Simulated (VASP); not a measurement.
Calculation: PBE GGA with D3 dispersion (zero damping), VASP's PBE PAW potentials (set 64) (plane waves; VASP).

VASP ran on this input.

File POSCAR:
```
KZnF3
1.0
  4.1195895623   0.0000000000   0.0000000000
  0.0000000000   4.1195895623   0.0000000000
  0.0000000000   0.0000000000   4.1195895623
K Zn F
1 1 3
Cart
  0.0000000000   0.0000000000   0.0000000000
  2.0597947811   2.0597947811   2.0597947811
  2.0597947811   0.0000000000   2.0597947811
  0.0000000000   2.0597947811   2.0597947811
  2.0597947811   2.0597947811   0.0000000000
```

INCAR:
```
ALGO  =  Normal
EDIFF  =  1E-6
EDIFFG  =  -0.02
ENCUT  =  520
GGA  =  PE
IBRION  =  2
ISIF  =  3
ISMEAR  =  0
IVDW  =  11
LASPH  =  T
LCHARG  =  F
LMAXMIX  =  4
LREAL  =  F
LWAVE  =  F
NELM  =  100
NSW  =  60
PREC  =  Accurate
SIGMA  =  0.05
SYSTEM  =  KZnF3
```

### KPOINTS
```
Automatic mesh
0
Gamma
5 5 5
0 0 0
```

POTCAR, in this order: K_sv Zn F (PBE.64 set). Program: vasp_std.

The resulting files:

### OUTCAR
```
 ion  position               nearest neighbor table
   1  0.000  0.000  0.000-
   2  0.500  0.500  0.500-   3 2.06   4 2.06   5 2.06   5 2.06   3 2.06   4 2.06
   3  0.500  0.000  0.500-   2 2.06   2 2.06
   4  0.000  0.500  0.500-   2 2.06   2 2.06
   5  0.500  0.500  0.000-   2 2.06   2 2.06
  LATTYP: Found a simple cubic cell.
 ALAT       =     4.1195895623
 Subroutine PRICEL returns:
 Original cell was already a primitive cell.
 Subroutine GETGRP returns: Found 48 space group operations
The static configuration has the point symmetry O_h .
The dynamic configuration has the point symmetry O_h .
 Subroutine INISYM returns: Found 48 space group operations
 Subroutine IBZKPT returns following result:
 Found     10 irreducible k-points:

 Following reciprocal coordinates:
            Coordinates               Weight
  0.000000  0.000000  0.000000      1.000000
  0.200000  0.000000  0.000000      6.000000
  0.400000  0.000000  0.000000      6.000000
  0.200000  0.200000  0.000000     12.000000
  0.400000  0.200000  0.000000     24.000000
  0.400000  0.400000  0.000000     12.000000
  0.200000  0.200000  0.200000      8.000000
  0.400000  0.200000  0.200000     24.000000
  0.400000  0.400000  0.200000     24.000000
  0.400000  0.400000  0.400000      8.000000
   k-points           NKPTS =     10   k-points in BZ     NKDIM =     10   number of bands    NBANDS=     25
   number of dos      NEDOS =    301   number of ions     NIONS =      5
   total plane-waves  NPLWV =  32768
   dimension x,y,z NGX =    32 NGY =   32 NGZ =   32
   dimension x,y,z NGXF=    64 NGYF=   64 NGZF=   64
   ions per type =               1   1   3
   PREC   = accura    normal or accurate (medium, high low for compatibility)
   ISTART =      0    job   : 0-new  1-cont  2-samecut
   ICHARG =      2    charge: 1-file 2-atom 10-const
   ISPIN  =      1    spin polarized calculation?
   LNONCOLLINEAR =      F non collinear calculations
   LSORBIT =      F    spin-orbit coupling
   INIWAV =      1    electr: 0-lowe 1-rand  2-diag
   ENCUT  =  520.0 eV  38.22 Ry    6.18 a.u.   7.66  7.66  7.66*2*pi/ulx,y,z
   NELM   =    100;   NELMIN=  2; NELMDL= -5     # of ELM steps
   EDIFF  = 0.1E-05   stopping-criterion for ELM
   LREAL  =      F    real-space projection
   NLSPLINE    = F    spline interpolate recip. space projectors
   LMAXMIX     =    4 max onsite mixed and CHGCAR
   VOSKOWN=      0    Vosko Wilk Nusair interpolation
   EDIFFG = -.2E-01   stopping-criterion for IOM
   NSW    =     60    number of steps for IOM
   NBLOCK =      1;   KBLOCK =     60    inner block; outer block
   IBRION =      2    ionic relax: 0-MD 1-quasi-New 2-CG
   NFREE  =      1    steps in history (QN), initial steepest desc. (CG)
   ISIF   =      3    stress and relaxation
   ISYM   =      2    0-nonsym 1-usesym 2-fastsym
   TEIN   =    0.0    initial temperature
   TEBEG  =    0.0;   TEEND  =   0.0 temperature during run
   SMASS  =  -3.00    Nose mass-parameter (am)
   PSTRESS=    0.0 pullay stress
   NELECT =      42.0000    total number of electrons
   EFERMI =   0.00;   METHOD = LEGACY
   ISMEAR =     0;   SIGMA  =   0.05  broadening in eV -4-tet -1-fermi 0-gaus
   IALGO  =     38    algorithm
   LDIAG  =      T    sub-space diagonalisation (order eigenvalues)
   IMIX   =      4    mixing-type and parameters
     AMIX     =   0.40;   BMIX     =  1.00
     AMIX_MAG =   1.60;   BMIX_MAG =  1.00
     AMIN     =   0.10
   GGA     = PE    functional components
   VOSKOWN =     0    Vosko Wilk Nusair interpolation
   LHFCALC =     F    Hartree Fock is set to
   LHFONE  =     F    Hartree Fock one center treatment
   AEXX    =    0.0000 exact exchange contribution
   IVDW    =    11    specifies the selected vdW correction
...
```

OSZICAR:
```
       N       E                     dE             d eps       ncg     rms          rms(c)
DAV:   1     0.439305269677E+03    0.43931E+03   -0.22927E+04   500   0.198E+03
DAV:   2     0.121420545060E+02   -0.42716E+03   -0.41366E+03   596   0.481E+02
DAV:   3    -0.218465447721E+02   -0.33989E+02   -0.33872E+02   574   0.150E+02
DAV:   4    -0.226454155247E+02   -0.79887E+00   -0.79822E+00   824   0.207E+01
DAV:   5    -0.226526942745E+02   -0.72787E-02   -0.72752E-02   616   0.186E+00    0.112E+01
DAV:   6    -0.202917609120E+02    0.23609E+01   -0.87096E+00   725   0.408E+01    0.673E+00
DAV:   7    -0.203567330884E+02   -0.64972E-01   -0.15600E+00   520   0.854E+00    0.438E+00
DAV:   8    -0.203719045186E+02   -0.15171E-01   -0.61416E-01   642   0.163E+01    0.164E+00
DAV:   9    -0.203343482561E+02    0.37556E-01   -0.10300E-01   766   0.945E+00    0.658E-01
DAV:  10    -0.203302297597E+02    0.41185E-02   -0.89108E-02   739   0.735E+00    0.289E-01
DAV:  11    -0.203299159871E+02    0.31377E-03   -0.14376E-02   725   0.162E+00    0.747E-02
DAV:  12    -0.203300197667E+02   -0.10378E-03   -0.60834E-04   568   0.235E-01    0.787E-02
DAV:  13    -0.203300191867E+02    0.57997E-06   -0.30645E-04   630   0.549E-01    0.632E-02
DAV:  14    -0.203299955376E+02    0.23649E-04   -0.11196E-04   688   0.252E-01    0.349E-02
DAV:  15    -0.203299829062E+02    0.12631E-04   -0.80718E-05   582   0.868E-02    0.928E-03
DAV:  16    -0.203299823497E+02    0.55648E-06   -0.18556E-06   444   0.302E-02
   1 F= -.21167300E+02 E0= -.21167300E+02  d E =-.211673E+02
```

OUTCAR:
```
------------------------ aborting loop because EDIFF is reached ----------------------------------------
 Edisp (eV)   -0.83732
  FORCE on cell =-STRESS in cart. coord.  units (eV):
  Direction    XX          YY          ZZ          XY          YZ          ZX
  --------------------------------------------------------------------------------------
  Total       0.04319     0.04319     0.04319    -0.00000    -0.00000     0.00000
  in kB       0.98986     0.98986     0.98986    -0.00000    -0.00000     0.00000
  external pressure =        0.99 kB  Pullay stress =        0.00 kB
  volume of cell :       69.91
      direct lattice vectors                 reciprocal lattice vectors
     4.119589562  0.000000000  0.000000000     0.242742629  0.000000000  0.000000000
     0.000000000  4.119589562  0.000000000     0.000000000  0.242742629  0.000000000
     0.000000000  0.000000000  4.119589562     0.000000000  0.000000000  0.242742629
 POSITION                                       TOTAL-FORCE (eV/Angst)
 -----------------------------------------------------------------------------------
      0.00000      0.00000      0.00000         0.000000      0.000000      0.000000
      2.05979      2.05979      2.05979         0.000000      0.000000      0.000000
      2.05979      0.00000      2.05979         0.000000      0.000000      0.000000
      0.00000      2.05979      2.05979         0.000000      0.000000      0.000000
      2.05979      2.05979      0.00000         0.000000      0.000000      0.000000
 -----------------------------------------------------------------------------------
    total drift:                                0.000000     -0.000000     -0.000000
  FREE ENERGIE OF THE ION-ELECTRON SYSTEM (eV)
  ---------------------------------------------------
  free  energy   TOTEN  =       -21.1673002019 eV

  energy  without entropy=      -21.1673002019  energy(sigma->0) =      -21.16730020

 reached required accuracy - stopping structural energy minimisation
```
(Selected blocks of OUTCAR.)

### OUTCAR
```
 val. band max:       -1.4628568624   @ k =   0.4000   0.4000   0.0000

 cond. band min:       2.3977464897   @ k =   0.0000   0.0000   0.0000


 Fermi energy:        -1.2098193516

 k-point     1 :       0.0000    0.0000    0.0000
  band No.  band energies     occupation
      1     -28.1962      2.00000
      2     -22.4593      2.00000
      3     -21.9001      2.00000
      4     -21.9001      2.00000
      5     -11.6752      2.00000
      6     -11.6752      2.00000
      7     -11.6752      2.00000
      8      -5.0080      2.00000
      9      -5.0080      2.00000
     10      -5.0080      2.00000
     11      -4.5822      2.00000
     12      -4.5822      2.00000
     13      -4.5822      2.00000
     14      -4.2872      2.00000
     15      -4.2872      2.00000
     16      -3.0076      2.00000
     17      -3.0076      2.00000
     18      -3.0076      2.00000
     19      -2.8342      2.00000
     20      -2.8342      2.00000
     21      -2.8342      2.00000
     22       2.3977      0.00000
     23       7.6356      0.00000
     24       7.6356      0.00000
     25       8.0115      0.00000

 k-point     2 :       0.2000    0.0000    0.0000
  band No.  band energies     occupation
      1     -28.1907      2.00000
      2     -22.4179      2.00000
      3     -21.9372      2.00000
      4     -21.8981      2.00000
      5     -11.6778      2.00000
      6     -11.6631      2.00000
      7     -11.6631      2.00000
      8      -5.6979      2.00000
      9      -5.0007      2.00000
     10      -5.0007      2.00000
     11      -4.6595      2.00000
     12      -4.6595      2.00000
     13      -4.5810      2.00000
     14      -4.2870      2.00000
     15      -3.8396      2.00000
     16      -3.0748      2.00000
     17      -2.9813      2.00000
     18      -2.9813      2.00000
     19      -2.9150      2.00000
     20      -2.8225      2.00000
     21      -2.8225      2.00000
     22       3.1305      0.00000
     23       7.7523      0.00000
...
```

The compound is KZnF3 in the cubic perovskite structure. It was relaxed first, which changed the volume by +5 %. The start is the result of an earlier pass. The band edges are those on the 5×5×5 mesh, which has no points on the zone boundary (such as M and R), where the valence band peaks. The gap between them is therefore too wide.
